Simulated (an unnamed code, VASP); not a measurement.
# HfWSeSO2 (2H-WSSe under 1T-HfO2, AC) in two plane-wave programs

One calculation is typed for both programs; each brings its own data sets. How far apart do they land? Of the first pair: The structure shown is the start of the unnamed-code relaxation below; VASP solves that cell, so the two are compared at the walk's first step.

Program: the unnamed code. Level of theory: plane waves, with VASP 6.6.1 beside it; PBEsol with D3(BJ). Results are calculated unless marked as measured.

## 1. Starting point

The cell holds 6 atoms: 1 Se, 1 W, 1 S, 2 O and 1 Hf. Its edges and angles: a = 3.245 Å, b = 3.245 Å, c = 49.173 Å, α = 90.0°, β = 90.0°, γ = 120.0°. Vacuum lies along c.

Coordinates:

```cif
data_structure
_symmetry_space_group_name_H-M 'P 1'
_symmetry_Int_Tables_number 1
_cell_length_a 3.2450
_cell_length_b 3.2450
_cell_length_c 49.1734
_cell_angle_alpha 90.000
_cell_angle_beta 90.000
_cell_angle_gamma 120.000
_cell_volume 448.43
loop_
_atom_site_label
_atom_site_type_symbol
_atom_site_fract_x
_atom_site_fract_y
_atom_site_fract_z
_atom_site_occupancy
Se1 Se 0.33333 0.66667 0.40774 1
W2 W 0.00000 0.00000 0.44660 1
S3 S 0.33333 0.66667 0.48105 1
O4 O 0.33333 0.66667 0.54104 1
O5 O 0.00000 0.00000 0.59226 1
Hf6 Hf 0.66667 0.33333 0.56665 1
```

## 2. The unnamed code: relaxation, PBEsol with D3(BJ)

The unnamed code runs on its default PAW (the set named soft_2) files.

The two programs are compared at the cell with which this relaxation starts, whose forces are those of its first step.

Input file input.yaml:

```yaml
crystal:
  lattice:
    - [3.245, 0.0, 0.0]
    - [-1.6225, 2.8102524353, 0.0]
    - [0.0, 0.0, 49.1734036856]
  atoms:
    - { symbol: Se, position: [0.3333333333, 0.6666666667, 0.4077407399] }
    - { symbol: W, position: [0.0, 0.0, 0.4465975159] }
    - { symbol: S, position: [0.3333333333, 0.6666666667, 0.4810489215] }
    - { symbol: O, position: [0.3333333333, 0.6666666667, 0.5410407012] }
    - { symbol: Hf, position: [0.6666666667, 0.3333333333, 0.5666499806] }
    - { symbol: O, position: [0.0, 0.0, 0.5922592601] }
  periodic: [true, true, false]
kpoints:
  mp_grid: { grid: [12, 12, 1] }
hamiltonian:
  xc: pbesol
  dispersion: d3bj
scf:
  occupations: { method: fermi_dirac, width: 0.05 }
  convergence: { dr2_threshold: 1.0e-09 }
relax:
  f_tol: 0.004
  max_steps: 90
  cell: {}
output:
  write_potential: true
  write_density: true
  volumetric_format: npy
```

Launch:

```sh
$ dft run input.yaml --threads 4 --pin off --max-ram 12288MiB --backend cpu --events-out ev --progress --plain --runs-dir out
```

Numbers of over 12 decimals in the logs are rounded to 6 here.

Output:

```text
Warning: relax.cell: scf.convergence.dr2_threshold = 1e-9 eV is looser than the 1.64928173455e-10 eV advised for a relaxation that steers and ends on the stress (1e-10 eV for each atom of the cell: 6, times the square of relax.cell.stress_2d_tol = 0.05 N/m over 19.1 Å (the atoms' height at the walk's start and 5 Å past either face), 2.621e-2 GPa, over a crystal's default 0.05). What an SCF threshold leaves in a stress goes as its square root, and in the free energy as the threshold itself, and one threshold admits the most on a small cell: [figures from the program's tests cut] Set scf.convergence.dr2_threshold to 1.64928173455e-10 eV or tighter. [rest of the remark cut]
Engine: dft, x86_64-unknown-linux-gnu
Pseudopotentials: kind: paw
Pseudopotential: Se, paw, valence charge 16, recommended cutoff 420 eV (normal), Se.paw
Pseudopotential: W, paw, valence charge 14, recommended cutoff 420 eV (normal), W.paw
Pseudopotential: S, paw, valence charge 6, recommended cutoff 420 eV (normal), S.paw
Pseudopotential: O, paw, valence charge 6, recommended cutoff 420 eV (normal), O.paw
Pseudopotential: Hf, paw, valence charge 26, recommended cutoff 420 eV (normal), Hf.paw
Functional definition: PBEsol
  exchange = pbesol_x
  correlation = pbesol_c
Crystal: 6 atoms, lattice volume = 448.426 Å³
Basis set: ecut = 420 eV, 8925 PW (Γ), exchange–correlation on 48×48×720 points (8 copies of the dense FFT grid, shifted against one another)
Bands: 45, of which v1, the nominal top of the filled ones, is band 37 counted from 1 (36 counted from 0)
Symmetry: 6 space group operations
Space group: P3m1 (ITA 156), of the structure as read, at distance tolerance 7.7e-5 Å
k-points: 19 of 144 (time reversal used)
Non-local potential: Se, projectors of the file, l = 0: 2, l = 1: 2, l = 2: 3, l = 3: 1
Non-local potential: W, projectors of the file, l = 0: 3, l = 1: 2, l = 2: 2, l = 3: 1
Non-local potential: S, projectors of the file, l = 0: 2, l = 1: 2, l = 2: 2
Non-local potential: O, projectors of the file, l = 0: 2, l = 1: 2, l = 2: 1
Non-local potential: Hf, projectors of the file, l = 0: 3, l = 1: 2, l = 2: 2, l = 3: 3
PAW form: soft (Blöchl's): semilocal exchange-correlation on the pseudo side does not see the compensation charge
PAW frozen core: Se, regenerated for the run's functional, and the local potential with it (the file was generated under x = pbe(κ = 0.804, μ = 0.219515), c = pbe(β = 0.066725))
PAW frozen core: W, regenerated for the run's functional, and the local potential with it (the file was generated under x = pbe(κ = 0.804, μ = 0.219515), c = pbe(β = 0.066725))
PAW frozen core: S, regenerated for the run's functional, and the local potential with it (the file was generated under x = pbe(κ = 0.804, μ = 0.219515), c = pbe(β = 0.066725))
PAW frozen core: O, regenerated for the run's functional, and the local potential with it (the file was generated under x = pbe(κ = 0.804, μ = 0.219515), c = pbe(β = 0.066725))
PAW frozen core: Hf, regenerated for the run's functional, and the local potential with it (the file was generated under x = pbe(κ = 0.804, μ = 0.219515), c = pbe(β = 0.066725))
PAW one-centre angular grid: Se, 590 points (default); XC on 64 Gauss nodes
PAW one-centre angular grid: W, 590 points (default); XC on 64 Gauss nodes
PAW one-centre angular grid: S, 110 points (default); XC on 64 Gauss nodes
PAW one-centre angular grid: O, 110 points (default); XC on 64 Gauss nodes
PAW one-centre angular grid: Hf, 590 points (default); XC on 64 Gauss nodes
Initial density: superposition of atomic densities (neutral atoms: chi_scale 0, normalization atom), corrected by the library's trained network
Initial wavefunctions: pseudopotential atomic-orbital guess
Functional: x = pbesol(κ = 0.804, μ = 0.123457), c = pbesol(β = 0.046)
SCF iter   1: F=—  HF=-33291.661449 eV  |F-HF|=—  |Δ(HF+E_count)|=         —  Δρ=7.77e-3  dr2=1.42e0  ethr=1.77e-3  ⟨swp⟩=14.1  Hψ=5429  notcnv=0  defer=1
preconditioner: auto → Resta (q_TF=auto, 2.021 Å⁻¹)  ε∞=2.3  [insulator: Δε(μ)=1.272 eV  Ē_g=10.812 eV  σ=0.050 eV  W_gap=1.00  n_scr=30 (ndim 8)  ℏωp=12.1 eV  f_vac=0.750  D(μ)=0.00/eV (n_scr^D=0)  ε∞_Penn≈2.3  vacuum switching on, ρ_ref=8.5e-3 e/Å³]
[...]
SCF 9 converged in 8 iterations: F = -33293.642990 eV  dr2 = 9.38e-10
relax step   9: F+E_penalty+E_count = -33293.64298973 eV  Δ(F+E_penalty+E_count) = -1.407e-4 eV  max|allowed force component| = 2.451e-3 eV/Å  Δτ_max = 0.0014 Å  P = +0.009 N/m  Ω = 434.848 Å³  energy of the carried Pulay correction = +1.255e-4 eV  fix = [c, alpha, beta]  reactions: c +0.000 N/m  (8 SCF iters, accepted)
iter 1 solved again at ethr=2.28e-7 eV; its pass at ethr=3.10e-3 eV (dr2=1.69e-4 eV) is discarded
SCF iter   1: F=—  HF=-33293.642997 eV  |F-HF|=—  |Δ(HF+E_count)|=         —  Δρ=2.16e-6  dr2=6.29e-9  ethr=2.28e-7  ⟨swp⟩=6.7  Hψ=10186  notcnv=0
eigensolver tolerance schedule: the retry pair's looser diagonalisation over-reported the residual by 26882.48 of it (diagonalisation noise at an unbounded share of the residual, at the tolerance the schedule requests for it); recorded, not acted on — ethr = c·dr2/N_el stays at c = 1.0e-1
preconditioner: auto → Resta (q_TF=auto, 2.031 Å⁻¹)  ε∞=2.1  [insulator: Δε(μ)=1.824 eV  Ē_g=11.879 eV  σ=0.050 eV  W_gap=1.00  n_scr=30 (ndim 8)  ℏωp=12.3 eV  f_vac=0.763  D(μ)=0.00/eV (n_scr^D=0)  ε∞_Penn≈2.1  vacuum switching on, ρ_ref=1.0e-2 e/Å³]
SCF iter   2: F=—  HF=-33293.642873 eV  |F-HF|=—  |Δ(HF+E_count)|=   1.24e-4  Δρ=1.22e-6  dr2=7.29e-9  ethr=8.49e-12  ⟨swp⟩=7.7  Hψ=4380  notcnv=0
SCF iter   3: F=-33293.642873 eV  HF=-33293.642873 eV  |F-HF|=2.18e-10  |Δ(HF+E_count)|=  4.51e-10  Δρ=8.00e-7  dr2=9.09e-10  ethr=1.35e-12  ⟨swp⟩=19.8  Hψ=9045  notcnv=0
SCF 10 converged in 3 iterations: F = -33293.642873 eV  dr2 = 9.09e-10
relax step  10: F+E_penalty+E_count = -33293.64287264 eV  Δ(F+E_penalty+E_count) = +1.171e-4 eV  max|allowed force component| = 2.433e-3 eV/Å  Δτ_max = 0.0000 Å  P = +0.008 N/m  Ω = 434.848 Å³  fix = [c, alpha, beta]  reactions: c +0.000 N/m  stress off target by 7.72e-3 N/m on what of the cell is left free  SCF on the basis re-selected at this cell (its energy is not comparable with the rows above)  (3 SCF iters)
basis re-selected at this cell: Δ(F+E_penalty+E_count) = +1.171e-4 eV, ΔP = -0.001 N/m vs the last step (what re-selecting the basis moved, of the pressure what is left beyond the Pulay correction that the steps carried, after the strain that the cell walked since its last selection, with what the two solves' SCF thresholds leave and, on support functions, any second-order correction that the steps lacked; it is no m [...]
WARN: The output density's exchange-correlation potential varies sharply where the density is thin. Do not read a vacuum level from v_tot or v_xc, or from such a field of the output density. On a cell that repeats whose density bears no net charge and no dipole along the vacuum's axis use v_es (v_loc + v_h of the components); under efield.dipole_correction with no amplitude use v_es + v_field, which holds any externa [...]
SCF converged after 3 iterations
Free energy (F): -33293.642873 eV
Harris-Foulkes:  -33293.642873 eV  (|F-HF|=2.18e-10)
Internal energy: -33293.642873 eV  (E = F + TS)
E sigma→0 (E₀):  -33293.642873 eV
Fermi energy:    -4.500404 eV
--- Per-component energies (eV) ---
  E_band       = -1948.749273
  E_kinetic    = 1451.161355
  E_local      = -492589.465440  (includes V_loc(G=0)·N_el)
  E_nonlocal   = -1700.759028
  E_hartree    = 245167.521431
  E_xc         = -909.409719
  E_vxc        = -878.725798  (∫ρ·V_xc dr)
  E_paw        = -18000.478290  (= ΣΔE_a)
  E_vpaw       = 1433.992412  (= ΣTr[D̂ρ^β])
  E_aug_tail   = 0.004267  (compensation charges beyond the density's cutoff)
  E_ewald      = 233286.526752
  E_disp       = -1.358059  (pairwise vdW)
  E_core_change = 2.613859  (= ΣΔE_core)
  E_smearing   = -0.000000  (= −TS)
  E_closure    = -0.000000  (closes the sum)
  Σ components = -33293.642873   (vs F -33293.642873, Δ=0.00e0)
--- Forces (eV/Å), atoms counted from 1 ---
  atom   1  Se     0.00000000    -0.00000000     0.00243079
  atom   2  W      0.00000000     0.00000000    -0.00050502
  atom   3  S      0.00000000     0.00000000    -0.00218750
  atom   4  O      0.00000000     0.00000000     0.00196461
  atom   5  Hf     0.00000000     0.00000000     0.00028914
  atom   6  O      0.00000000    -0.00000000    -0.00200403
  max |Σ_I F_I| component: 1.20e-5 eV/Å
--- 2D stress c σ (N/m, compression-positive) ---
        0.007721      -0.000000       0.000000
        0.000000       0.007721       0.000000
        0.000000       0.000000       0.000000
  P = ½ c Tr σ = 0.0077 N/m
--- Band table (eV; the first three rows and the last of 19) ---
  k-point 0: bands = [... 33 lower, -7.5972, -6.5900, -6.5900, -5.4801, -2.4935, -2.4935, -2.3125, -2.3125, ... 4 higher]
  k-point 1: bands = [... 33 lower, -7.7359, -6.7506, -6.6118, -5.5153, -2.5357, -2.4987, -2.4304, -2.3167, ... 4 higher]
  k-point 2: bands = [... 33 lower, -7.8273, -7.0265, -6.7713, -5.7463, -3.1315, -2.6204, -2.5037, -2.4571, ... 4 higher]
  k-point 18: bands = [... 33 lower, -8.7325, -8.3733, -7.6875, -5.3872, -3.5138, -2.6125, -2.2286, -1.4587, ... 4 higher]
  the weakly bound empty levels are not read free of the cell's end (no_gap_told)
--- Relaxed structure (8 steps of the walk, 8 accepted, 2 SCFs on fresh bases) ---
  F+E_penalty+E_count = -33293.64287264 eV   max|allowed force component| = 2.433e-3 eV/Å   (the final SCF, on the basis selected at the relaxed cell)
  cell:  # Å, volume = 434.8484 Å³
    - [3.195498, -3.6639209666957655e-18, 0]
    - [-1.597749, 2.767382, 0]
    - [0, 0, 49.1734036856]
  atoms:
    - { symbol: Se, position: [0.333333, 0.666667, 0.413937] }
    - { symbol: W, position: [-1.2335811382928805e-17, -3.083952846216892e-17, 0.448653] }
    - { symbol: S, position: [0.333333, 0.666667, 0.479814] }
    - { symbol: O, position: [0.333333, 0.666667, 0.544528] }
    - { symbol: Hf, position: [0.666667, 0.333333, 0.564279] }
    - { symbol: O, position: [-1.2335811382930597e-17, -3.083952846217119e-17, 0.584126] }
```

Run time: 3.1 min. Hardware: 4 threads of Intel Xeon Platinum 8259CL at 2.50GHz (Skylake/Cascade Lake), shared host; peak memory 1.1 GiB.

(Continued in part 2 of 2.)

[Lines on the potential files, build, host, timing and source positions are cut from VASP's logs without a mark.]

[Logs are printed without paths, hosts, clocks, repeated set-up lines and the standing remarks that a program may print on its own settings, such as how far it seeks lower states.]

[Hosts, paths, dates, database ids (printed as entryN), source tags and the programs' standing remarks are cut or masked in the printed files.]

[VASP runs that did not converge can be left out without a line of their own.]
